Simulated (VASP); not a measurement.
VASP 6.6.1 run: LaP

INCAR

```
NSW = 0
PREC = Accurate
ISIF = 2
EDIFF = 1E-7
GGA = PE
IBRION = -1
LCHARG = .FALSE.
NBANDS = 15
LASPH = .TRUE.
NELM = 66
ENCUT = 520
ISPIN = 2
ISMEAR = -1
MAGMOM = 1
LWAVE = .FALSE.
LREAL = .FALSE.
SIGMA = 0.02
```

KPOINTS

```
KPOINTS created by Atomic Simulation Environment
0
Gamma
8 8 8
0 0 0
```

POSCAR

```
La P
 1.0000000000000000
     0.0000000000000000    2.9806438975999998    2.9806438975999998
     2.9806438975999998    0.0000000000000000    2.9806438975999998
     2.9806438975999998    2.9806438975999998    0.0000000000000000
 La  P
   1   1
Cartesian
  0.0000000000000000  0.0000000000000000  0.0000000000000000
  2.9806438975999998  2.9806438975999998  2.9806438975999998
```

The recommended PBE PAW datasets give the neutral cell 16 valence electrons.

Command

```
mpirun -np 1 vasp_std
```

Standard output (part)

```
POSCAR found type information on POSCAR LaP
 POSCAR found :  2 types and       2 ions
|     EEEEEEE  RRRRRR   RRRRRR   OOOOOOO  RRRRRR      ###     ###     ###     |
|     E        R     R  R     R  O     O  R     R     ###     ###     ###     |
|     E        R     R  R     R  O     O  R     R     ###     ###     ###     |
|     EEEEE    RRRRRR   RRRRRR   O     O  RRRRRR       #       #       #      |
|     E        R    R   R    R   O     O  R    R      ###     ###     ###     |
|     EEEEEEE  R     R  R     R  OOOOOOO  R     R     ###     ###     ###     |
|     ERROR: You have set 1 value(s) for MAGMOM; however for                  |
|     spin-polarized calculations (ISPIN=2), MAGMOM has to be a list of       |
|     NIONS values. NIONS=2 in your calculation.                              |
|       ---->  I REFUSE TO CONTINUE WITH THIS SICK JOB ... BYE!!! <----       |
```

VASP stopped before the first electronic step.

What is wrong with this input?

Too few starting moments. VASP stopped before the first electronic step.

The VASP run behind this (2 atoms in its input) lasted 0.4 s of wall time on one MPI rank of Intel Xeon 6975P-C. The host was shared with other jobs.
